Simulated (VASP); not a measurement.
OSZICAR of a VASP run on TiW$_{3}$ (space group I4/mmm):

File OSZICAR:
```
...
 Linear response progress:
  Degree of freedom:   3/  6
       N       E                     dE             d eps       ncg     rms          rms(c)
RMM:   1    -0.441694118792E+00   -0.44169E+00    0.89000E+00  4708   0.642E+01
RMM:   2    -0.329242848506E+00    0.11245E+00   -0.26159E-01  6438   0.283E+00    0.169E-01
RMM:   3    -0.331862229950E+00   -0.26194E-02   -0.21578E-02  8327   0.830E-01    0.925E-02
RMM:   4    -0.331631392640E+00    0.23084E-03   -0.30644E-03  8946   0.307E-01    0.408E-02
RMM:   5    -0.331340965616E+00    0.29043E-03   -0.26473E-04  9433   0.775E-02    0.122E-02
RMM:   6    -0.331298634310E+00    0.42331E-04   -0.45427E-05  9807   0.254E-02    0.288E-03
RMM:   7    -0.331301842736E+00   -0.32084E-05   -0.10587E-05 10153   0.915E-03    0.174E-03
RMM:   8    -0.331309450330E+00   -0.76076E-05   -0.43033E-06  9929   0.414E-03    0.756E-04
RMM:   9    -0.331314981799E+00   -0.55315E-05    0.70879E-07  9743   0.245E-03    0.343E-04
RMM:  10    -0.331316296068E+00   -0.13143E-05   -0.77643E-07  9922   0.150E-03    0.118E-04
RMM:  11    -0.331316751582E+00   -0.45551E-06    0.12550E-07 10429   0.909E-04    0.603E-05
RMM:  12    -0.331316964041E+00   -0.21246E-06   -0.66475E-07 10385   0.597E-04    0.316E-05
RMM:  13    -0.331317230144E+00   -0.26610E-06    0.16314E-07 10836   0.433E-04    0.218E-05
RMM:  14    -0.331317474462E+00   -0.24432E-06   -0.37663E-07  9891   0.331E-04    0.107E-05
RMM:  15    -0.331317493340E+00   -0.18878E-07    0.53572E-08 10489   0.265E-04    0.641E-06
RMM:  16    -0.331317577614E+00   -0.84274E-07   -0.19430E-07 10518   0.216E-04    0.432E-06
RMM:  17    -0.331317587953E+00   -0.10339E-07    0.31420E-08 11018   0.177E-04    0.395E-06
RMM:  18    -0.331317631276E+00   -0.43323E-07   -0.13630E-07  9690   0.151E-04    0.378E-06
RMM:  19    -0.331317651717E+00   -0.20441E-07    0.44679E-09 10410   0.129E-04    0.497E-06
RMM:  20    -0.331317621589E+00    0.30128E-07   -0.90265E-08  9544   0.114E-04    0.123E-05
RMM:  21    -0.331317629909E+00   -0.83203E-08    0.60690E-09 10060   0.963E-05    0.145E-05
 Linear response progress:
  Degree of freedom:   4/  6
       N       E                     dE             d eps       ncg     rms          rms(c)
RMM:   1    -0.454659858854E+00   -0.45466E+00    0.84818E+00  3116   0.637E+01
RMM:   2    -0.347937889477E+00    0.10672E+00   -0.23966E-01  4523   0.275E+00    0.143E-01
RMM:   3    -0.349817979652E+00   -0.18801E-02   -0.18187E-02  5510   0.771E-01    0.786E-02
RMM:   4    -0.349335548974E+00    0.48243E-03   -0.26318E-03  6047   0.288E-01    0.345E-02
RMM:   5    -0.349011630162E+00    0.32392E-03   -0.29572E-04  6373   0.782E-02    0.136E-02
RMM:   6    -0.348959107170E+00    0.52523E-04   -0.58511E-05  6248   0.296E-02    0.616E-03
RMM:   7    -0.348956742192E+00    0.23650E-05   -0.31551E-05  6079   0.147E-02    0.226E-03
RMM:   8    -0.348967849431E+00   -0.11107E-04   -0.20901E-05  6868   0.786E-03    0.120E-03
RMM:   9    -0.348972466546E+00   -0.46171E-05   -0.79216E-06  6536   0.417E-03    0.499E-04
RMM:  10    -0.348978172643E+00   -0.57061E-05   -0.95450E-06  6461   0.287E-03    0.454E-04
RMM:  11    -0.348980313096E+00   -0.21405E-05   -0.96769E-06  6085   0.212E-03    0.996E-05
RMM:  12    -0.348980985031E+00   -0.67194E-06   -0.67188E-06  7197   0.151E-03    0.666E-05
RMM:  13    -0.348981355539E+00   -0.37051E-06   -0.59955E-06  6875   0.115E-03    0.417E-05
RMM:  14    -0.348981785229E+00   -0.42969E-06   -0.51204E-06  6672   0.978E-04    0.201E-05
RMM:  15    -0.348981809499E+00   -0.24269E-07   -0.44629E-06  7117   0.814E-04    0.240E-05
RMM:  16    -0.348981847681E+00   -0.38182E-07   -0.40565E-06  6758   0.688E-04    0.482E-05
RMM:  17    -0.348981948467E+00   -0.10079E-06   -0.34962E-06  6500   0.600E-04    0.503E-05
RMM:  18    -0.348982030986E+00   -0.82519E-07   -0.31487E-06  6934   0.524E-04    0.568E-05
RMM:  19    -0.348982079451E+00   -0.48465E-07   -0.28293E-06  7101   0.454E-04    0.685E-05
RMM:  20    -0.348982175536E+00   -0.96085E-07   -0.24745E-06  6284   0.412E-04    0.694E-05
RMM:  21    -0.348982238816E+00   -0.63279E-07   -0.22114E-06  6636   0.366E-04    0.723E-05
RMM:  22    -0.348982279811E+00   -0.40995E-07   -0.19410E-06  7023   0.322E-04    0.772E-05
 Linear response progress:
  Degree of freedom:   5/  6
       N       E                     dE             d eps       ncg     rms          rms(c)
RMM:   1    -0.657732410814E+00   -0.65773E+00    0.30511E+01  3051   0.876E+01
RMM:   2    -0.607031537735E+00    0.50701E-01   -0.39897E-01  4949   0.290E+00    0.271E-01
RMM:   3    -0.605223416730E+00    0.18081E-02   -0.32377E-02  5935   0.692E-01    0.133E-01
RMM:   4    -0.606443201396E+00   -0.12198E-02   -0.14473E-02  6199   0.316E-01    0.254E-02
RMM:   5    -0.607257704972E+00   -0.81450E-03   -0.80443E-04  6534   0.101E-01    0.112E-02
RMM:   6    -0.607586660283E+00   -0.32896E-03   -0.18424E-04  6301   0.424E-02    0.809E-03
RMM:   7    -0.607820719850E+00   -0.23406E-03   -0.43700E-05  5982   0.189E-02    0.299E-03
RMM:   8    -0.607965106596E+00   -0.14439E-03   -0.24591E-05  6785   0.103E-02    0.120E-03
RMM:   9    -0.607989963888E+00   -0.24857E-04   -0.20796E-05  6011   0.566E-03    0.378E-04
RMM:  10    -0.607992563368E+00   -0.25995E-05   -0.14368E-05  6752   0.355E-03    0.374E-04
RMM:  11    -0.607994306043E+00   -0.17427E-05   -0.12783E-05  6207   0.256E-03    0.151E-04
RMM:  12    -0.607996602327E+00   -0.22963E-05   -0.11369E-05  6677   0.200E-03    0.565E-05
RMM:  13    -0.607997982491E+00   -0.13802E-05   -0.10824E-05  6636   0.167E-03    0.383E-05
RMM:  14    -0.607998590135E+00   -0.60764E-06   -0.91353E-06  6236   0.149E-03    0.261E-05
RMM:  15    -0.607998676187E+00   -0.86052E-07   -0.83325E-06  6132   0.136E-03    0.915E-06
RMM:  16    -0.607998816584E+00   -0.14040E-06   -0.71029E-06  6756   0.123E-03    0.150E-05
RMM:  17    -0.607998953453E+00   -0.13687E-06   -0.69685E-06  7026   0.114E-03    0.259E-05
RMM:  18    -0.607999162126E+00   -0.20867E-06   -0.58247E-06  6262   0.106E-03    0.409E-05
RMM:  19    -0.607999279252E+00   -0.11713E-06   -0.52380E-06  6321   0.993E-04    0.544E-05
RMM:  20    -0.607999398801E+00   -0.11955E-06   -0.49418E-06  5593   0.934E-04    0.625E-05
RMM:  21    -0.607999484310E+00   -0.85509E-07   -0.42711E-06  5866   0.876E-04    0.714E-05
RMM:  22    -0.607999565002E+00   -0.80691E-07   -0.36431E-06  5446   0.825E-04    0.829E-05
RMM:  23    -0.607999645003E+00   -0.80001E-07   -0.36570E-06  7178   0.789E-04    0.101E-04
RMM:  24    -0.607999717691E+00   -0.72688E-07   -0.31087E-06  7116   0.742E-04    0.118E-04
RMM:  25    -0.607999762453E+00   -0.44762E-07   -0.26635E-06  7045   0.704E-04    0.115E-04
RMM:  26    -0.607999809500E+00   -0.47047E-07   -0.27256E-06  7627   0.675E-04    0.107E-04
 Linear response progress:
  Degree of freedom:   6/  6
       N       E                     dE             d eps       ncg     rms          rms(c)
RMM:   1    -0.721668173789E+00   -0.72167E+00    0.25639E+01  2030   0.849E+01
RMM:   2    -0.666948500010E+00    0.54720E-01   -0.36214E-01  3134   0.276E+00    0.277E-01
RMM:   3    -0.666040722845E+00    0.90778E-03   -0.38721E-02  3629   0.692E-01    0.120E-01
RMM:   4    -0.667205432953E+00   -0.11647E-02   -0.10417E-02  3814   0.291E-01    0.251E-02
RMM:   5    -0.667714877465E+00   -0.50944E-03   -0.92535E-04  4181   0.101E-01    0.113E-02
RMM:   6    -0.668135466920E+00   -0.42059E-03   -0.16746E-04  3907   0.377E-02    0.589E-03
RMM:   7    -0.668321031930E+00   -0.18557E-03   -0.41587E-05  3848   0.169E-02    0.311E-03
RMM:   8    -0.668439051272E+00   -0.11802E-03   -0.10971E-05  3862   0.912E-03    0.117E-03
RMM:   9    -0.668467964086E+00   -0.28913E-04   -0.17905E-05  4100   0.515E-03    0.656E-04
RMM:  10    -0.668503659193E+00   -0.35695E-04   -0.17723E-05  3740   0.374E-03    0.173E-04
RMM:  11    -0.668500482801E+00    0.31764E-05   -0.16167E-05  4044   0.258E-03    0.756E-05
RMM:  12    -0.668502145684E+00   -0.16629E-05   -0.14388E-05  4334   0.201E-03    0.505E-05
RMM:  13    -0.668502400742E+00   -0.25506E-06   -0.12596E-05  4215   0.166E-03    0.394E-05
RMM:  14    -0.668502407316E+00   -0.65732E-08   -0.92137E-06  3726   0.147E-03    0.196E-05
RMM:  15    -0.668502924398E+00   -0.51708E-06   -0.87055E-06  4108   0.127E-03    0.102E-05
RMM:  16    -0.668503377256E+00   -0.45286E-06   -0.74890E-06  3988   0.113E-03    0.622E-06
RMM:  17    -0.668503400113E+00   -0.22857E-07   -0.68208E-06  4302   0.997E-04    0.129E-05
RMM:  18    -0.668503378684E+00    0.21428E-07   -0.62015E-06  3777   0.902E-04    0.332E-05
RMM:  19    -0.668503480113E+00   -0.10143E-06   -0.56240E-06  3698   0.818E-04    0.343E-05
RMM:  20    -0.668503525004E+00   -0.44891E-07   -0.51782E-06  3791   0.734E-04    0.453E-05
RMM:  21    -0.668503644082E+00   -0.11908E-06   -0.47711E-06  4273   0.680E-04    0.429E-05
RMM:  22    -0.668503674734E+00   -0.30651E-07   -0.43277E-06  4042   0.609E-04    0.481E-05
RMM:  23    -0.668503724847E+00   -0.50113E-07   -0.33546E-06  3274   0.554E-04    0.541E-05
RMM:  24    -0.668503770699E+00   -0.45852E-07   -0.32361E-06  3870   0.510E-04    0.566E-05
RMM:  25    -0.668503799306E+00   -0.28607E-07   -0.29295E-06  2913   0.464E-04    0.614E-05
RMM:  26    -0.668503819666E+00   -0.20360E-07   -0.26166E-06  2841   0.426E-04    0.654E-05
RMM:  27    -0.668503847460E+00   -0.27794E-07   -0.23909E-06  3664   0.392E-04    0.681E-05
RMM:  28    -0.668503858560E+00   -0.11100E-07   -0.21108E-06  2077   0.360E-04    0.717E-05
 Linear response finished
```

### Question
Which electronic solver shows in the log?

### Answer
It is RMM-DIIS, here as the solver of the linear response to atomic displacements. These lines don't tell the ground state's solver: the INCAR had ALGO = Normal, which means blocked Davidson there.

### Question
Did the linear response run to its end, and is its last E the crystal's total energy?

### Answer
It finished, and each displacement shown stopped well before the limit of NELM steps. E is the second-order energy of the response to one displacement, not the crystal's total energy. The run had EDIFF = 1E-8, NELM = 100 (PBE GGA, plane waves, VASP's PBE PAW potentials (set 64)).

The structure was generated: TiW3 was put into an ordered model structure, which need not be its known phase. The cell was not relaxed at this level. The k-mesh is coarse (spacing up to 0.39 per Å, 2π included), so the numbers may not be converged in it. The run is one of a series of settings (EDIFF = 1E-8, IBRION = 8, LEPSILON = .FALSE., NSW = 1 against the base run), some of them coarse on purpose.
